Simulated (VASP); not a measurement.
# In2Bi (Fm-3m) in VASP: a series of runs

Runs on In2Bi. Level: PBE. Tasks: single point, relaxation of cell and atoms.

All numbers are computed with VASP 6.6.1; they aren't measurements. Logs are shortened: lines on timing, memory, paths and dates and some standing lists are left out, and cuts for length are marked.

### Step 1. The cell of the first run

It takes space group Fm-3m (No. 225, cubic). Conventional cell: a = 7.538 Å, b = 7.538 Å, c = 7.538 Å, α = 90.00°, β = 90.00°, γ = 90.00°. In (site symmetry -43m) has 4 Bi at 3.26 Å and 6 In at 3.77 Å within 4.3 Å. Within 4.3 Å of Bi (site symmetry m-3m) lie 8 In at 3.26 Å.

### Step 2. Single point, PBE

The input, INCAR:

```
SYSTEM = In2Bi
PREC     = Accurate       ! precision mode
ENCUT    = 500            ! plane-wave cutoff, eV
EDIFF    = 1E-6           ! SCF threshold, eV
ISMEAR   = 0              ! smearing method
SIGMA    = 0.1            ! smearing width, eV
LREAL    = .FALSE.        ! projectors in reciprocal space
LASPH    = .TRUE.         ! aspherical terms in the spheres
NELM     = 120            ! most SCF steps
ALGO     = Normal         ! electronic algorithm
ISIF     = 2              ! what is computed and relaxed
LWAVE    = .FALSE.        ! write WAVECAR
LCHARG   = .FALSE.        ! write CHGCAR
GGA      = PE             ! functional
NBANDS   = 28             ! bands
GGA_COMPAT= .FALSE.
```

The input, KPOINTS:

```
Automatic mesh
0
G
  10 10 10
  0 0 0
```

The input, POSCAR:

```
In2Bi
1.0
    0.0000000000      3.7690860348      3.7690860348
    3.7690860348      0.0000000000      3.7690860348
    3.7690860348      3.7690860348      0.0000000000
In Bi
2 1
Direct
    0.2500000000      0.2500000000      0.2500000000
    0.7500000000      0.7500000000      0.7500000000
    0.0000000000      0.0000000000      0.0000000000
```

Potentials or basis: VASP PAW PBE potentials, release 64 (In_d, Bi_d).

Started as:

```
$ cat potpaw_PBE.64/In_d/POTCAR potpaw_PBE.64/Bi_d/POTCAR > POTCAR
$ mpirun -np 1 vasp_std > vasp.out
```

OUTCAR:

```text
SYSTEM = In2Bi
   PREC = Accurate
   ENCUT = 500
   EDIFF = 1E-6
   ISMEAR = 0
   LREAL = .FALSE.
   LASPH = .TRUE.
   NELM = 120
   ISIF = 2
   GGA = PE

 ion  position               nearest neighbor table
   1  0.250  0.250  0.250-   3 3.26   3 3.26   3 3.26   3 3.26   2 3.77   2 3.77   2 3.77   2 3.77
                             2 3.77   2 3.77
   2  0.750  0.750  0.750-   3 3.26   3 3.26   3 3.26   3 3.26   1 3.77   1 3.77   1 3.77   1 3.77
                             1 3.77   1 3.77
   3  0.000  0.000  0.000-   2 3.26   2 3.26   2 3.26   1 3.26   1 3.26   1 3.26   2 3.26   1 3.26

  LATTYP: Found a face centered cubic cell.
 ALAT       =     7.5381720696

  Lattice vectors:

 A1 = (   0.0000000000,   3.7690860348,   3.7690860348)
 A2 = (   3.7690860348,   0.0000000000,   3.7690860348)
 A3 = (   3.7690860348,   3.7690860348,   0.0000000000)

Analysis of symmetry for initial positions (statically):
=====================================================================
 Subroutine PRICEL returns:
 Original cell was already a primitive cell.

 Routine SETGRP: Setting up the symmetry group for a
 face centered cubic supercell.

 Subroutine GETGRP returns: Found 48 space group operations
 (whereof 48 operations were pure point group operations)
 out of a pool of 48 trial point group operations.

The static configuration has the point symmetry O_h .

Analysis of symmetry for dynamics (positions and initial velocities):
=====================================================================
 Subroutine PRICEL returns:
 Original cell was already a primitive cell.

 Routine SETGRP: Setting up the symmetry group for a
 face centered cubic supercell.

 Subroutine GETGRP returns: Found 48 space group operations
 (whereof 48 operations were pure point group operations)
 out of a pool of 48 trial point group operations.

The dynamic configuration has the point symmetry O_h .

 Subroutine INISYM returns: Found 48 space group operations
 (whereof 48 operations are pure point group operations),
 and found     1 'primitive' translations

----------------------------------------------------------------------------------------

                                     Primitive cell

  volume of cell :     107.0873

  direct lattice vectors                    reciprocal lattice vectors
     0.000000000  3.769086035  3.769086035    -0.132658155  0.132658155  0.132658155
     3.769086035  0.000000000  3.769086035     0.132658155 -0.132658155  0.132658155
     3.769086035  3.769086035  0.000000000     0.132658155  0.132658155 -0.132658155

  length of vectors
     5.330292588  5.330292588  5.330292588     0.229770665  0.229770665  0.229770665

  position of ions in fractional coordinates (direct lattice)
     0.250000000  0.250000000  0.250000000
     0.750000000  0.750000000  0.750000000
     0.000000000  0.000000000  0.000000000

  ion indices of the primitive-cell ions
   primitive index   ion index
                 1           1
                 2           2
                 3           3

----------------------------------------------------------------------------------------

 KPOINTS: Automatic mesh

Automatic generation of k-mesh.
 Grid dimensions read from file:
 generate k-points for:   10   10   10

 Generating k-lattice:

  Cartesian coordinates                     Fractional coordinates (reciprocal lattice)
    -0.013265816  0.013265816  0.013265816     0.100000000  0.000000000  0.000000000
     0.013265816 -0.013265816  0.013265816     0.000000000  0.100000000  0.000000000
     0.013265816  0.013265816 -0.013265816     0.000000000  0.000000000  0.100000000

  Length of vectors
     0.022977066  0.022977066  0.022977066

  Shift w.r.t. Gamma in fractional coordinates (k-lattice)
     0.000000000  0.000000000  0.000000000

 Subroutine IBZKPT returns following result:
 ===========================================

 Found     47 irreducible k-points:

 Following reciprocal coordinates:
            Coordinates               Weight
  0.000000  0.000000  0.000000      1.000000
  0.100000  0.000000  0.000000      8.000000
  0.200000  0.000000  0.000000      8.000000
  0.300000  0.000000  0.000000      8.000000
  0.400000  0.000000  0.000000      8.000000
  0.500000  0.000000  0.000000      4.000000
[... 16 lines left out ...]
  0.300000  0.300000  0.000000      6.000000
  0.400000  0.300000  0.000000     24.000000
 [... further k-points ...]
   k-points           NKPTS =     47   k-points in BZ     NKDIM =     47   number of bands    NBANDS=     28
   number of dos      NEDOS =    301   number of ions     NIONS =      3
   total plane-waves  NPLWV =  64000
   dimension x,y,z NGX =    40 NGY =   40 NGZ =   40
   dimension x,y,z NGXF=    80 NGYF=   80 NGZF=   80
   ions per type =               2   1
   NGX,Y,Z   is equivalent  to a cutoff of  12.48, 12.48, 12.48 a.u.
   NGXF,Y,Z  is equivalent  to a cutoff of  24.95, 24.95, 24.95 a.u.
 SYSTEM =  In2Bi
[... 48 lines left out ...]

 Free energy of the ion-electron system (eV)
  ---------------------------------------------------
  ext. energy  EPLUGINS =         0.00000000
  ---------------------------------------------------
  free energy    TOTEN  =        -8.80320437 eV

  energy without entropy =       -8.78798640  energy(sigma->0) =       -8.79559538

 E-fermi :   5.1478     XC(G=0):  -8.8908

 val. band max:        5.1270270780   @ k =  -0.3000   0.1000   0.0000
 cond. band min:       5.1534421235   @ k =  -0.3000   0.4000   0.2000
 fundamental gap:      0.0264150455
 Fermi energy:         5.1477860287

 k-point     1 :       0.0000    0.0000    0.0000
  band No.  band energies     occupation
      1     -17.4727      2.00000
      2     -17.4727      2.00000
      3     -17.4727      2.00000
      4     -17.4578      2.00000
      5     -17.4578      2.00000
      6      -9.4638      2.00000
[... 20 lines left out ...]
     27       9.2379      0.00000
     28      10.9515      0.00000

 k-point     2 :       0.1000    0.0000    0.0000
  band No.  band energies     occupation
      1     -17.4727      2.00000
      2     -17.4726      2.00000
      3     -17.4726      2.00000
      4     -17.4578      2.00000
      5     -17.4578      2.00000
      6      -9.4600      2.00000
[... 20 lines left out ...]
     27       9.0697      0.00000
     28      11.4167      0.00000

 k-point     3 :       0.2000    0.0000    0.0000
  band No.  band energies     occupation
      1     -17.4727      2.00000
      2     -17.4724      2.00000
      3     -17.4724      2.00000
      4     -17.4576      2.00000
      5     -17.4576      2.00000
      6      -9.4488      2.00000
[... 20 lines left out ...]
     27       9.0401      0.00000
     28      12.4097      0.00000

 k-point     4 :       0.3000    0.0000    0.0000
  band No.  band energies     occupation
      1     -17.4727      2.00000
      2     -17.4722      2.00000
      3     -17.4722      2.00000
      4     -17.4575      2.00000
      5     -17.4575      2.00000
      6      -9.4393      2.00000
[... 20 lines left out ...]
     27       9.8631      0.00000
     28      12.7093      0.00000

 k-point     5 :       0.4000    0.0000    0.0000
  band No.  band energies     occupation
      1     -17.4727      2.00000
      2     -17.4721      2.00000
      3     -17.4721      2.00000
      4     -17.4574      2.00000
      5     -17.4574      2.00000
      6      -9.4365      2.00000
[... 20 lines left out ...]
     27      10.1704      0.00000
     28      12.4684      0.00000

 k-point     6 :       0.5000    0.0000    0.0000
  band No.  band energies     occupation
      1     -17.4727      2.00000
      2     -17.4720      2.00000
      3     -17.4720      2.00000
      4     -17.4574      2.00000
      5     -17.4574      2.00000
      6      -9.4346      2.00000
[... 463 lines left out ...]
      5     -17.4573      2.00000
      6      -9.4490      2.00000
[... 20 lines left out ...]
     27      11.5220      0.00000
     28      11.5857      0.00000

 k-point    22 :      -0.2000    0.2000    0.0000
  band No.  band energies     occupation
      1     -17.4727      2.00000
      2     -17.4722      2.00000
      3     -17.4722      2.00000
      4     -17.4575      2.00000
      5     -17.4574      2.00000
      6      -9.4478      2.00000
[... 20 lines left out ...]
     27      11.0533      0.00000
     28      11.7733      0.00000

 k-point    23 :       0.3000    0.3000    0.0000
  band No.  band energies     occupation
      1     -17.4734      2.00000
      2     -17.4717      2.00000
      3     -17.4717      2.00000
      4     -17.4579      2.00000
      5     -17.4569      2.00000
      6      -9.4722      2.00000
[... 20 lines left out ...]
     27      10.7491      0.00000
     28      11.7021      0.00000

 k-point    24 :       0.4000    0.3000    0.0000
  band No.  band energies     occupation
      1     -17.4735      2.00000
      2     -17.4716      2.00000
      3     -17.4715      2.00000
      4     -17.4579      2.00000
      5     -17.4568      2.00000
      6      -9.4760      2.00000
[... 20 lines left out ...]
     27      10.7381      0.00000
     28      12.1430      0.00000

 [... further k-points ...]
[... 5 lines left out ...]
  --------------------------------------------------------------------------------------
  -------------------------------------------------------------------------------------
  Total       -0.0313240     -0.0313240     -0.0313240     -0.0000000      0.0000000     -0.0000000
  in kB       -0.4686511     -0.4686511     -0.4686511     -0.0000000      0.0000000     -0.0000000
  external PRESSURE =      -0.4686511 kB  Pullay stress =       0.0000000 kB

 VOLUME and BASIS-vectors are now :
 -----------------------------------------------------------------------------
  energy-cutoff  :      500.00
  volume of cell :      107.09
      direct lattice vectors                 reciprocal lattice vectors
     0.000000000  3.769086035  3.769086035    -0.132658155  0.132658155  0.132658155
     3.769086035  0.000000000  3.769086035     0.132658155 -0.132658155  0.132658155
     3.769086035  3.769086035  0.000000000     0.132658155  0.132658155 -0.132658155

 POSITION                                       TOTAL-FORCE (eV/Angst)
 -----------------------------------------------------------------------------------
      1.88454      1.88454      1.88454         0.000000      0.000000      0.000000
      5.65363      5.65363      5.65363        -0.000000     -0.000000     -0.000000
      0.00000      0.00000      0.00000        -0.000000     -0.000000     -0.000000
 -----------------------------------------------------------------------------------
    total drift:                               -0.000000     -0.000000      0.000000

  FREE ENERGIE OF THE ION-ELECTRON SYSTEM (eV)
  ---------------------------------------------------
  free  energy   TOTEN  =        -8.8032043659 eV

  energy  without entropy=       -8.7879864003  energy(sigma->0) =       -8.79559538
```

It took 2 min on 1 thread of Intel Xeon Platinum 8488C (Sapphire Rapids), shared host; peak memory 0.31 GiB.

What came out:

```
Free energy : -8.8032 eV
Pressure    : 0.0 GPa
```

Levels at points of the mesh, in eV from the Fermi level:
```
           k point  band 18  band 19  band 20  band 21  band 22  band 23  band 24  band 25
(0.00, 0.00, 0.00)    -2.18    -0.98    -0.98    -0.98     0.42     0.42     0.42     4.09
(0.50, 0.00, 0.00)    -3.96    -1.82    -1.82     0.91     1.11     1.11     3.81     4.20
(0.50, 0.50, 0.00)    -3.80    -2.92    -2.92    -0.53     3.09     4.77     4.77     4.78
```

Caveat: spin-orbit coupling is left out, which moves the levels of the heavy elements.

### Step 3. Relaxation of cell and atoms, PBE

This run uses another cell than the first one, of 35.79 Å³/atom, 1.003 times its volume.

The input, INCAR:

```
SYSTEM = In2Bi
PREC     = Accurate       ! precision mode
ENCUT    = 500            ! plane-wave cutoff, eV
EDIFF    = 1E-7           ! SCF threshold, eV
ISMEAR   = 0              ! smearing method
SIGMA    = 0.1            ! smearing width, eV
LREAL    = .False.        ! projectors in reciprocal space
LASPH    = .True.         ! aspherical terms in the spheres
NELM     = 120            ! most SCF steps
ALGO     = Normal         ! electronic algorithm
ISIF     = 3              ! what is computed and relaxed
LWAVE    = .False.        ! write WAVECAR
LCHARG   = .False.        ! write CHGCAR
GGA      = PE             ! functional
IBRION   = 2              ! ionic algorithm
NSW      = 100            ! ionic steps
EDIFFG   = -0.01          ! ionic threshold
GGA_COMPAT= .False.      
NELMIN   = 4
```

The input, KPOINTS:

```
regular mesh
0
Gamma
  10 10 10
  0 0 0
```

The input, POSCAR:

```
In2Bi
1.0
    0.0000000000      3.7723959882      3.7723959882
    3.7723959882      0.0000000000      3.7723959882
    3.7723959882      3.7723959882      0.0000000000
In Bi
2 1
Direct
    0.2500000000      0.2500000000      0.2500000000
    0.7500000000      0.7500000000      0.7500000000
    0.0000000000      0.0000000000      0.0000000000
```

Potentials or basis: VASP PAW PBE potentials, release 64 (In_d, Bi_d).

Started as:

```
$ cat potpaw_PBE.64/In_d/POTCAR potpaw_PBE.64/Bi_d/POTCAR > POTCAR
$ mpirun -np 1 vasp_std > vasp.out
```

Run time: 3.5 min. Hardware: 1 thread of Intel Xeon Platinum 8488C (Sapphire Rapids), shared host; peak memory 0.31 GiB.

The run converged. Its results:

| Property | Result |
| --- | --- |
| Free energy | -8.8033 eV |
| Relaxed volume | 35.64 Å³/atom |
| Relaxed cell | a = 5.328 Å, b = 5.328 Å, c = 5.328 Å, α = 60.00°, β = 60.00°, γ = 60.00° |
| Space group after relaxing (to 0.05 Å) | Fm-3m (No. 225) |
| Energy gained by relaxing | 0.1 meV/atom |
| Ionic steps | 2 |
| Pressure after relaxing | 0.0 GPa |

The path:
```csv
step,energy change (eV),largest force (eV/Å),pressure (GPa),volume (Å³)
1,0.0000,0.0000,-0.13,107.37
2,-0.0002,0.0000,-0.01,106.93
```

Final structure:
```
In Bi
1.0
     0.00000    3.76722    3.76722
     3.76722    0.00000    3.76722
     3.76722    3.76722    0.00000
In Bi
2 1
Direct
  0.25000 0.25000 0.25000
  0.75000 0.75000 0.75000
  0.00000 0.00000 0.00000
```

Levels at points of the mesh, in eV from the Fermi level:
| k point | band 18 | band 19 | band 20 | band 21 | band 22 | band 23 | band 24 |
| --- | --- | --- | --- | --- | --- | --- | --- |
| (0.00, 0.00, 0.00) | -2.17 | -0.98 | -0.98 | -0.98 | 0.42 | 0.42 | 0.42 |
| (0.50, 0.00, 0.00) | -3.96 | -1.82 | -1.82 | 0.91 | 1.10 | 1.10 | 3.81 |
| (0.50, 0.50, 0.00) | -3.80 | -2.92 | -2.92 | -0.53 | 3.10 | 4.78 | 4.79 |

Caveat: spin-orbit coupling is left out, which moves the levels of the heavy elements.

### Step 4. Single point, PBE

This run uses another cell than the first one, of 35.79 Å³/atom, 1.003 times its volume.

The input, INCAR:

```
SYSTEM = In2Bi
ALGO     = Normal         ! electronic algorithm
EDIFF    = 1E-6           ! SCF threshold, eV
ENCUT    = 500            ! plane-wave cutoff, eV
GGA      = PE             ! functional
GGA_COMPAT= .FALSE.      
ISIF     = 2              ! what is computed and relaxed
ISMEAR   = 0              ! smearing method
LASPH    = .TRUE.         ! aspherical terms in the spheres
LCHARG   = .FALSE.        ! write CHGCAR
LREAL    = .FALSE.        ! projectors in reciprocal space
LWAVE    = .FALSE.        ! write WAVECAR
NBANDS   = 28             ! bands
NELM     = 120            ! most SCF steps
PREC     = Accurate       ! precision mode
SIGMA    = 0.1            ! smearing width, eV
```

The input, KPOINTS:

```
k-points
0
G
  12 12 12
  0 0 0
```

POSCAR is that of step 3.

Started as:

```
$ cat potpaw_PBE.64/In_d/POTCAR potpaw_PBE.64/Bi_d/POTCAR > POTCAR
$ mpirun -np 1 vasp_std > vasp.out
```

Run time: 3 min. Hardware: 1 thread of Intel Xeon Platinum 8488C (Sapphire Rapids), shared host; peak memory 0.36 GiB.

It converged, with:

| Quantity | Value |
| --- | --- |
| Free energy | -8.8058 eV |
| Pressure | 0.0 GPa |

Levels at points of the mesh, in eV from the Fermi level:
| k point | band 18 | band 19 | band 20 | band 21 | band 22 | band 23 | band 24 | band 25 |
| --- | --- | --- | --- | --- | --- | --- | --- | --- |
| (0.00, 0.00, 0.00) | -2.18 | -0.97 | -0.97 | -0.97 | 0.42 | 0.42 | 0.42 | 4.09 |
| (0.50, 0.00, 0.00) | -3.96 | -1.81 | -1.81 | 0.90 | 1.11 | 1.11 | 3.79 | 4.20 |
| (0.50, 0.50, 0.00) | -3.80 | -2.90 | -2.90 | -0.52 | 3.08 | 4.76 | 4.76 | 4.78 |

Caveat: spin-orbit coupling is left out, which moves the levels of the heavy elements.

### Step 5. Relaxation of cell and atoms, PBE

This run uses another cell than the first one, of 32.98 Å³/atom, 0.924 times its volume.

The input, INCAR:

```
SYSTEM = In2Bi
PREC = Accurate ; ENCUT = 500
EDIFF = 1E-7 ; ISMEAR = 0
SIGMA = 0.1 ; LREAL = .False.
LASPH = .True. ; NELM = 120
ALGO = Normal ; ISIF = 3
LWAVE = .False. ; LCHARG = .False.
GGA = PE ; IBRION = 2
NSW = 100 ; EDIFFG = -0.01
GGA_COMPAT = .False. ; NELMIN = 4
```

The input, KPOINTS:

```
regular mesh
0
Gamma
  12 12 12
  0 0 0
```

The input, POSCAR:

```
In2Bi
1.0
    0.0000000000      3.6708535900      3.6708535900
    3.6708535900      0.0000000000      3.6708535900
    3.6708535900      3.6708535900      0.0000000000
In Bi
2 1
Direct
    0.2500000000      0.2500000000      0.2500000000
    0.7500000000      0.7500000000      0.7500000000
    0.0000000000      0.0000000000      0.0000000000
```

Started as:

```
$ cat potpaw_PBE.64/In_d/POTCAR potpaw_PBE.64/Bi_d/POTCAR > POTCAR
$ mpirun -np 1 vasp_std > vasp.out
```

Run time: 5.8 min. Hardware: 1 thread of Intel Xeon Platinum 8488C (Sapphire Rapids), shared host; peak memory 0.35 GiB.

Results (log left out):

```
Free energy                            : -8.8037 eV
Relaxed volume                         : 35.78 Å³/atom
Relaxed cell                           : a = 5.334 Å, b = 5.334 Å, c = 5.334 Å, α = 60.00°, β = 60.00°, γ = 60.00°
Space group after relaxing (to 0.05 Å) : Fm-3m (No. 225)
Energy gained by relaxing              : 22.4 meV/atom
Ionic steps                            : 2
Pressure after relaxing                : 0.0 GPa
```

Step by step:
```tsv
step	energy change (eV)	largest force (eV/Å)	pressure (GPa)	volume (Å³)
1	0.0000	0.0000	2.78	98.93
2	-0.0673	0.0000	0.00	107.34
```

Final structure:
```yaml
crystal:
  lattice:
    - [0.00000, 3.77203, 3.77203]
    - [3.77203, 0.00000, 3.77203]
    - [3.77203, 3.77203, 0.00000]
  atoms:
    - { symbol: In, position: [0.25000, 0.25000, 0.25000] }
    - { symbol: In, position: [0.75000, 0.75000, 0.75000] }
    - { symbol: Bi, position: [0.00000, 0.00000, 0.00000] }
```

Levels at points of the mesh, in eV from the Fermi level:
| k point | band 17 | band 18 | band 19 | band 20 | band 21 | band 22 | band 23 | band 24 |
| --- | --- | --- | --- | --- | --- | --- | --- | --- |
| (0.00, 0.00, 0.00) | -4.20 | -2.18 | -0.97 | -0.97 | -0.97 | 0.42 | 0.42 | 0.42 |
| (0.50, 0.00, 0.00) | -6.04 | -3.96 | -1.81 | -1.81 | 0.90 | 1.11 | 1.11 | 3.79 |
| (0.50, 0.50, 0.00) | -6.17 | -3.80 | -2.90 | -2.90 | -0.52 | 3.08 | 4.76 | 4.77 |

Caveat: spin-orbit coupling is left out, which moves the levels of the heavy elements.

### Step 6. The runs side by side

| task | cell | k mesh | gap on the mesh (eV) | pressure (GPa) | relaxed volume (Å³/atom) |
| --- | --- | --- | --- | --- | --- |
| single point | a = 5.330 Å, angles 60.0°, 3 atoms | 10 × 10 × 10 | none | 0.0 | - |
| relaxation of cell and atoms | relaxed from a = 5.335 Å, angles 60.0°, 3 atoms | 10 × 10 × 10 | none | 0.0 | 35.64 |
| single point | a = 5.335 Å, angles 60.0°, 3 atoms | 12 × 12 × 12 | none | 0.0 | - |
| relaxation of cell and atoms | relaxed from a = 5.191 Å, angles 60.0°, 3 atoms | 12 × 12 × 12 | none | 0.0 | 35.78 |

Alike in all rows: level PBE; potentials or basis VASP PAW PBE potentials, release 64 (In_d, Bi_d); no spin polarisation; cutoff (eV) 500; smearing gaussian 0.1 eV.

Caveats: spin-orbit coupling is left out, which moves the levels of the heavy elements.

Total energies depend on the potentials used, so only differences within one code and one set of settings carry meaning.
